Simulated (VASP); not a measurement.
# Cd2SeS in VASP: a series of runs

The runs below take Cd2SeS through single point, molecular dynamics, with PBE.

Program: VASP 6.6.1. These are calculated values, not measurements. Logs are shortened: lines on timing, memory, paths and dates and some standing lists are left out, and cuts for length are marked.

### 1 The cell of the first run

The typed cell holds 4 atoms: a = 7.362 Å, b = 7.362 Å, c = 7.362 Å, α = 33.51°, β = 33.51°, γ = 33.51°.

### 2 Single point, PBE

The input, INCAR:

```
SYSTEM = Cd2SeS
PREC = Accurate ; ENCUT = 520
EDIFF = 1E-7 ; ISMEAR = -1
SIGMA = 0.02 ; LREAL = .FALSE.
LASPH = .TRUE. ; NELM = 100
ALGO = Normal ; ISIF = 2
LWAVE = .FALSE. ; LCHARG = .FALSE.
GGA = PE ; NBANDS = 26
```

The input, KPOINTS:

```
regular mesh
0
G
  4 4 4
  0 0 0
```

The input, POSCAR:

```
Cd2SeS
1.0
    2.1225876971      1.2254765783      6.9423767786
   -2.1225876971      1.2254765783      6.9423767786
    0.0000000000     -2.4509531567      6.9423767786
S Se Cd
1 1 2
Direct
   -0.0108120179      0.0003672610      0.0116963456
    0.5007771241      0.5065351901      0.4903070648
    0.6331455166      0.6234502753      0.6284664018
    0.1196245744      0.1220866635      0.1252400356
```

Potentials or basis: VASP PAW PBE potentials, release 64 (S, Se, Cd).

Launch:

```sh
$ cat potpaw_PBE.64/S/POTCAR potpaw_PBE.64/Se/POTCAR potpaw_PBE.64/Cd/POTCAR > POTCAR
$ mpirun -np 1 vasp_std > vasp.out
```

OUTCAR:

```text
SYSTEM = Cd2SeS
   PREC = Accurate
   ENCUT = 520
   EDIFF = 1E-7
   ISMEAR = -1
   LREAL = .FALSE.
   LASPH = .TRUE.
   NELM = 100
   ISIF = 2
   GGA = PE

 ion  position               nearest neighbor table
   1  0.989  0.000  0.012-   4 2.54   3 2.54   3 2.56   3 2.64
   2  0.501  0.507  0.490-   4 2.59   4 2.60   4 2.65   3 2.69
   3  0.633  0.623  0.628-   1 2.54   1 2.56   1 2.64   2 2.69
   4  0.120  0.122  0.125-   1 2.54   2 2.59   2 2.60   2 2.65

  LATTYP: Found a trigonal (rhomboedric) cell.
 ALAT       =     7.3623207423
 COS(alpha) =     0.8337614227

  Lattice vectors:

 A1 = (   2.1225876971,   1.2254765783,   6.9423767786)
 A2 = (  -2.1225876971,   1.2254765783,   6.9423767786)
 A3 = (   0.0000000000,  -2.4509531567,   6.9423767786)

Analysis of symmetry for initial positions (statically):
=====================================================================
 Subroutine PRICEL returns:
 Original cell was already a primitive cell.

 Routine SETGRP: Setting up the symmetry group for a
 trigonal (rhombohedral) supercell.

 Subroutine GETGRP returns: Found  1 space group operations
 (whereof  1 operations were pure point group operations)
 out of a pool of 12 trial point group operations.

The static configuration has the point symmetry C_1 .

Analysis of symmetry for dynamics (positions and initial velocities):
=====================================================================
 Subroutine PRICEL returns:
 Original cell was already a primitive cell.

 Routine SETGRP: Setting up the symmetry group for a
 trigonal (rhombohedral) supercell.

 Subroutine GETGRP returns: Found  1 space group operations
 (whereof  1 operations were pure point group operations)
 out of a pool of 12 trial point group operations.

The dynamic configuration has the point symmetry C_1 .

 Subroutine INISYM returns: Found  1 space group operations
 (whereof  1 operations are pure point group operations),
 and found     1 'primitive' translations

----------------------------------------------------------------------------------------

                                     Primitive cell

  volume of cell :     108.3503

  direct lattice vectors                    reciprocal lattice vectors
     2.122587697  1.225476578  6.942376779     0.235561527  0.136001511  0.048014296
    -2.122587697  1.225476578  6.942376779    -0.235561527  0.136001511  0.048014296
     0.000000000 -2.450953157  6.942376779     0.000000000 -0.272003023  0.048014296

  length of vectors
     7.362320742  7.362320742  7.362320742     0.276208285  0.276208285  0.276208285

  position of ions in fractional coordinates (direct lattice)
     0.989187982  0.000367261  0.011696346
     0.500777124  0.506535190  0.490307065
     0.633145517  0.623450275  0.628466402
     0.119624574  0.122086663  0.125240036

  ion indices of the primitive-cell ions
   primitive index   ion index
                 1           1
                 2           2
                 3           3
                 4           4

----------------------------------------------------------------------------------------

 KPOINTS: regular mesh

Automatic generation of k-mesh.
 Grid dimensions read from file:
 generate k-points for:    4    4    4

 Generating k-lattice:

  Cartesian coordinates                     Fractional coordinates (reciprocal lattice)
     0.058890382  0.034000378  0.012003574     0.250000000 -0.000000000  0.000000000
    -0.058890382  0.034000378  0.012003574    -0.000000000  0.250000000  0.000000000
     0.000000000 -0.068000756  0.012003574     0.000000000  0.000000000  0.250000000

  Length of vectors
     0.069052071  0.069052071  0.069052071

  Shift w.r.t. Gamma in fractional coordinates (k-lattice)
     0.000000000  0.000000000  0.000000000

 Subroutine IBZKPT returns following result:
 ===========================================

 Found     36 irreducible k-points:

 Following reciprocal coordinates:
            Coordinates               Weight
  0.000000  0.000000  0.000000      1.000000
  0.250000  0.000000  0.000000      2.000000
  0.000000  0.250000  0.000000      2.000000
 -0.000000 -0.000000  0.250000      2.000000
  0.500000  0.000000  0.000000      1.000000
  0.000000  0.500000  0.000000      1.000000
[... 16 lines left out ...]
  0.250000  0.250000  0.250000      2.000000
  0.500000  0.250000  0.250000      2.000000
 [... further k-points ...]
   k-points           NKPTS =     36   k-points in BZ     NKDIM =     36   number of bands    NBANDS=     26
   number of dos      NEDOS =    301   number of ions     NIONS =      4
   total plane-waves  NPLWV = 175616
   dimension x,y,z NGX =    56 NGY =   56 NGZ =   56
   dimension x,y,z NGXF=   112 NGYF=  112 NGZF=  112
   ions per type =               1   1   2
   NGX,Y,Z   is equivalent  to a cutoff of  12.65, 12.65, 12.65 a.u.
   NGXF,Y,Z  is equivalent  to a cutoff of  25.29, 25.29, 25.29 a.u.
 SYSTEM =  Cd2SeS
   PREC   = accura    normal or accurate (medium, high low for compatibility)
   ISTART =      0    job   : 0-new  1-cont  2-samecut
   ICHARG =      2    charge: 1-file 2-atom 10-const
   ISPIN  =      1    spin polarized calculation?
   LNONCOLLINEAR =      F non collinear calculations
   LSORBIT =      F    spin-orbit coupling
   LASPH  =      T    aspherical Exc in radial PAW
   ENCUT  =  520.0 eV  38.22 Ry    6.18 a.u.  13.69 13.69 13.69*2*pi/ulx,y,z
   NELM   =    100;   NELMIN=  2; NELMDL= -5     # of ELM steps
   EDIFF  = 0.1E-06   stopping-criterion for ELM
   LREAL  =      F    real-space projection
   EDIFFG = 0.1E-05   stopping-criterion for IOM
   NSW    =      0    number of steps for IOM
   IBRION =     -1    ionic relax: 0-MD 1-quasi-New 2-CG
   NFREE  =      0    steps in history (QN), initial steepest desc. (CG)
   ISIF   =      2    stress and relaxation
   ISYM   =      2    0-nonsym 1-usesym 2-fastsym
   POTIM  = 0.5000    time-step for ionic-motion
   TEBEG  =    0.0;   TEEND  =   0.0 temperature during run
   PSTRESS=    0.0 pullay stress
   NELECT =      36.0000    total number of electrons
   NUPDOWN=      -1.0000    fix difference up-down
   EMIN   =  10.00;   EMAX   =-10.00  energy-range for DOS
   EFERMI =   0.00;   METHOD = LEGACY
   ISMEAR =    -1;   SIGMA  =   0.02  broadening in eV -4-tet -1-fermi 0-gaus
   EFERMI_NEDOS =   21; number of points for ismear=-14 and -15
   IALGO  =     38    algorithm
   IMIX   =      4    mixing-type and parameters
     AMIX     =   0.40;   BMIX     =  1.00
     AMIX_MAG =   1.60;   BMIX_MAG =  1.00
  volume/ion in A,a.u.               =      27.09       182.80
  Fermi-wavevector in a.u.,A,eV,Ry     =   1.133876  2.142715 17.492673  1.285675
  Thomas-Fermi vector in A             =   2.270580
   LORBIT       =      0    0 simple, 1 ext, 2 COOP (PROOUT), +10 PAW based schemes
   GGA     = PE    functional components
   LHFCALC =     F    Hartree Fock is set to
   AEXX    =    0.0000 exact exchange contribution
   IVDW    =     0    specifies the selected vdW correction
   LEPSILON=     F    determine dielectric tensor
   LRPA    =     F    only Hartree local field effects (RPA)
 non-spin polarized calculation
  energy-cutoff  :      520.00
  volume of cell :      108.35
 maximum number of plane-waves:      2939
 NGX is ok and might be reduce to    56
   NGX = 27   NGY = 27   NGZ = 27

 number of electron      36.0000005 magnetization

 Free energy of the ion-electron system (eV)
  ---------------------------------------------------
  ext. energy  EPLUGINS =         0.00000000
  ---------------------------------------------------
  free energy    TOTEN  =       -11.53204978 eV

  energy without entropy =      -11.53204978  energy(sigma->0) =      -11.53204978

 E-fermi :   1.3968     XC(G=0):  -8.8983

 val. band max:        1.0584567518   @ k =   0.0000   0.0000   0.0000
 cond. band min:       1.7325223307   @ k =   0.0000   0.0000   0.0000
 fundamental gap:      0.6740655789
 Fermi energy:         1.3967993283

 k-point     1 :       0.0000    0.0000    0.0000
  band No.  band energies     occupation
      1     -11.4171      2.00000
      2     -11.0246      2.00000
      3      -6.8627      2.00000
      4      -6.8429      2.00000
      5      -6.8229      2.00000
      6      -6.7417      2.00000
[... 18 lines left out ...]
     25       7.7160      0.00000
     26       8.3146      0.00000

 k-point     2 :       0.2500    0.0000    0.0000
  band No.  band energies     occupation
      1     -11.2372      2.00000
      2     -10.9594      2.00000
      3      -6.7876      2.00000
      4      -6.7785      2.00000
      5      -6.6969      2.00000
      6      -6.6681      2.00000
[... 18 lines left out ...]
     25       8.3761      0.00000
     26       8.7891      0.00000

 k-point     3 :       0.0000    0.2500    0.0000
  band No.  band energies     occupation
      1     -11.2355      2.00000
      2     -10.9563      2.00000
      3      -6.7760      2.00000
      4      -6.7553      2.00000
      5      -6.7081      2.00000
      6      -6.6769      2.00000
[... 18 lines left out ...]
     25       8.4185      0.00000
     26       8.7095      0.00000

 k-point     4 :      -0.0000   -0.0000    0.2500
  band No.  band energies     occupation
      1     -11.2377      2.00000
      2     -10.9563      2.00000
      3      -6.7765      2.00000
      4      -6.7624      2.00000
      5      -6.7180      2.00000
      6      -6.6629      2.00000
[... 18 lines left out ...]
     25       8.4120      0.00000
     26       8.7593      0.00000
[... 496 lines left out ...]
      1     -11.0427      2.00000
      2     -10.9031      2.00000
      3      -6.7595      2.00000
      4      -6.7514      2.00000
      5      -6.6385      2.00000
      6      -6.5600      2.00000
[... 18 lines left out ...]
     25      10.0334      0.00000
     26      11.2299      0.00000

 k-point    23 :       0.2500    0.2500    0.2500
  band No.  band energies     occupation
      1     -11.3665      2.00000
      2     -11.0759      2.00000
      3      -6.8485      2.00000
      4      -6.8204      2.00000
      5      -6.7834      2.00000
      6      -6.7500      2.00000
[... 18 lines left out ...]
     25       7.7695      0.00000
     26       7.8671      0.00000

 k-point    24 :       0.5000    0.2500    0.2500
  band No.  band energies     occupation
      1     -11.1758      2.00000
      2     -11.0198      2.00000
      3      -6.7627      2.00000
      4      -6.7302      2.00000
      5      -6.6927      2.00000
      6      -6.6833      2.00000
[... 18 lines left out ...]
     25       8.7880      0.00000
     26       8.8001      0.00000

 [... further k-points ...]
[... 5 lines left out ...]
  --------------------------------------------------------------------------------------
  -------------------------------------------------------------------------------------
  Total        1.6081659      1.3864310      0.9708214     -0.2121563     -0.0636900      0.1377895
  in kB       23.7799719     20.5011756     14.3555502     -3.1371577     -0.9417853      2.0374947
  external PRESSURE =      19.5455659 kB  Pullay stress =       0.0000000 kB

 VOLUME and BASIS-vectors are now :
 -----------------------------------------------------------------------------
  energy-cutoff  :      520.00
  volume of cell :      108.35
      direct lattice vectors                 reciprocal lattice vectors
     2.122587697  1.225476578  6.942376779     0.235561527  0.136001511  0.048014296
    -2.122587697  1.225476578  6.942376779    -0.235561527  0.136001511  0.048014296
     0.000000000 -2.450953157  6.942376779     0.000000000 -0.272003023  0.048014296

 POSITION                                       TOTAL-FORCE (eV/Angst)
 -----------------------------------------------------------------------------------
      2.09886      1.18401      6.95107         0.165313      0.212243     -0.159623
     -0.01222      0.03272     10.39704         0.038246     -0.271012      0.354163
      0.02058     -0.00041     13.08681        -0.159722     -0.171517     -0.073815
     -0.00523     -0.01075      2.54751        -0.043837      0.230286     -0.120725
 -----------------------------------------------------------------------------------
    total drift:                               -0.000005      0.000009     -0.000792

  FREE ENERGIE OF THE ION-ELECTRON SYSTEM (eV)
  ---------------------------------------------------
  free  energy   TOTEN  =       -11.5320497824 eV

  energy  without entropy=      -11.5320497812  energy(sigma->0) =      -11.53204978
```

It took 3.5 min on 1 thread of Intel Xeon Platinum 8375C at 2.90GHz (Ice Lake), shared host; peak memory 0.48 GiB.

Results:

```
Free energy            : -11.5320 eV
Pressure               : 2.0 GPa
Largest force          : 0.448 eV/Å
Band gap on the k mesh : 0.67 eV, direct
```

Forces in eV/Å, atoms in the order of the input:
```
S    0.165  0.212 -0.160
Se   0.038 -0.271  0.354
Cd  -0.160 -0.172 -0.074
Cd  -0.044  0.230 -0.121
```

Stress tensor (GPa, compression positive):
```
 2.38 -0.31  0.20
-0.31  2.05 -0.09
 0.20 -0.09  1.44
```

Caveat: the k points lie up to 0.43 Å⁻¹ apart. A hybrid or GW would open this gap; PBE tends to underestimate it.

### 3 Single point, PBE

The input, INCAR:

```
SYSTEM = Cd2SeS
ALGO = Normal
EDIFF = 1E-7
ENCUT = 520
GGA = PE
ISIF = 2
ISMEAR = -1
LASPH = .TRUE.
LCHARG = .TRUE.
LELF = .TRUE.
LREAL = .FALSE.
LVHAR = .TRUE.
LWAVE = .FALSE.
NBANDS = 26
NELM = 100
PREC = Accurate
SIGMA = 0.02
```

The input, KPOINTS:

```
k-points
0
G
  4 4 4
  0 0 0
```

The input, POSCAR:

```
Cd2SeS
1.0
    2.1225876971      1.2254765783      6.9423767786
   -2.1225876971      1.2254765783      6.9423767786
    0.0000000000     -2.4509531567      6.9423767786
S Se Cd
1 1 2
Direct
   -0.0093589384     -0.0022416824      0.0119572709
    0.4997562455      0.5102156485      0.4865494461
    0.6345768644      0.6187447742      0.6310448280
    0.1184962962      0.1249506821      0.1252266161
```

Potentials or basis: VASP PAW PBE potentials, release 64 (S, Se, Cd).

Launch:

```sh
$ cat potpaw_PBE.64/S/POTCAR potpaw_PBE.64/Se/POTCAR potpaw_PBE.64/Cd/POTCAR > POTCAR
$ mpirun -np 1 vasp_std > vasp.out
```

It took 3.6 min on 1 thread of Intel Xeon Platinum 8375C at 2.90GHz (Ice Lake), shared host; peak memory 0.48 GiB.

It converged, with:

| Quantity | Value |
| --- | --- |
| Free energy | -11.5252 eV |
| Pressure | 2.0 GPa |
| Largest force | 0.527 eV/Å |
| Band gap on the k mesh | 0.69 eV, direct |

Forces on the atoms (eV/Å):
```
S    0.178  0.180 -0.095
Se   0.063 -0.339  0.399
Cd  -0.181 -0.131 -0.059
Cd  -0.059  0.290 -0.244
```

Stress tensor (GPa, compression positive):
```
 2.70 -0.37  0.24
-0.37  2.03 -0.20
 0.24 -0.20  1.21
```

Levels at points of the mesh, in eV from the valence-band top:
```
           k point  band 14  band 15  band 16  band 17  band 18  band 19  band 20  band 21  band 22  band 23
(0.00, 0.00, 0.00)    -0.94    -0.86    -0.12    -0.06     0.00     0.69     2.54     6.09     6.11     6.14
(0.50, 0.00, 0.00)    -3.83    -2.07    -1.93    -1.61    -1.21     3.60     3.92     5.02     5.26     7.16
(0.00, 0.50, 0.00)    -3.95    -2.06    -1.94    -1.59    -1.21     3.68     3.96     4.99     5.27     7.19
(0.00, 0.00, 0.50)    -3.81    -2.14    -1.85    -1.60    -1.22     3.70     3.85     5.03     5.21     7.15
(0.50, 0.50, 0.00)    -4.02    -1.93    -1.91    -0.84    -0.77     2.53     3.25     3.90     6.50     6.70
(0.50, 0.00, 0.50)    -4.04    -1.93    -1.91    -0.83    -0.82     2.59     3.25     3.89     6.58     6.67
(0.00, 0.50, 0.50)    -4.02    -1.93    -1.91    -0.84    -0.77     2.51     3.26     3.90     6.49     6.68
(0.50, 0.50, 0.50)    -2.53    -0.80    -0.70    -0.27    -0.18     2.26     2.45     5.71     6.22     6.45
```

Caveat: the k points lie up to 0.43 Å⁻¹ apart.

### 4 Single point, PBE

The input, INCAR:

```
PREC = Accurate
ENCUT = 520
EDIFF = 1E-6
ISMEAR = -1
SIGMA = 0.02
LREAL = F
LASPH = T
NELM = 100
ALGO = Normal
ISIF = 2
LWAVE = F
LCHARG = F
GGA = PE
NBANDS = 26
```

The input, KPOINTS:

```
Automatic mesh
0
Gamma
  4 4 4
```

The input, POSCAR:

```
Cd2SeS
1.0
    2.1225876971      1.2254765783      6.9423767786
   -2.1225876971      1.2254765783      6.9423767786
    0.0000000000     -2.4509531567      6.9423767786
S Se Cd
1 1 2
Direct
    0.0043957185     -0.0091594340      0.0015056094
    0.4977392573      0.5104977408      0.4919028433
    0.6324266979      0.6152994904      0.6354883673
    0.1181404742      0.1301706014      0.1200032757
```

Launch:

```sh
$ cat potpaw_PBE.64/S/POTCAR potpaw_PBE.64/Se/POTCAR potpaw_PBE.64/Cd/POTCAR > POTCAR
$ mpirun -np 1 vasp_std > vasp.out
```

Wall time 3.1 min (1 thread of Intel Xeon Platinum 8375C at 2.90GHz (Ice Lake), shared host); peak memory 0.45 GiB.

The run converged. Its results:

| Quantity | Value |
| --- | --- |
| Free energy | -11.5465 eV |
| Pressure | 1.8 GPa |
| Largest force | 0.300 eV/Å |
| Band gap on the k mesh | 0.71 eV, direct |

Forces on the atoms (eV/Å):
```
S    0.002 -0.057  0.101
Se   0.038 -0.125  0.132
Cd  -0.028  0.075  0.048
Cd  -0.012  0.108 -0.280
```

Stress tensor (GPa, compression positive):
```
 2.46 -0.07  0.07
-0.07  1.85 -0.22
 0.07 -0.22  1.23
```

Levels at points of the mesh, in eV from the valence-band top:
```
           k point  band 16  band 17  band 18  band 19  band 20  band 21
(0.00, 0.00, 0.00)    -0.11    -0.02     0.00     0.71     2.57     6.13
(0.50, 0.00, 0.00)    -1.91    -1.58    -1.18     3.71     3.92     5.03
(0.00, 0.50, 0.00)    -1.94    -1.58    -1.18     3.69     3.96     4.98
(0.00, 0.00, 0.50)    -1.90    -1.59    -1.19     3.68     3.89     5.03
(0.50, 0.50, 0.00)    -1.89    -0.79    -0.77     2.53     3.28     3.92
(0.50, 0.00, 0.50)    -1.89    -0.82    -0.78     2.59     3.27     3.91
(0.00, 0.50, 0.50)    -1.89    -0.82    -0.77     2.57     3.28     3.92
(0.50, 0.50, 0.50)    -0.69    -0.23    -0.20     2.27     2.48     5.73
```

Caveat: the k points lie up to 0.43 Å⁻¹ apart.

(Continued in part 2 of 2.)
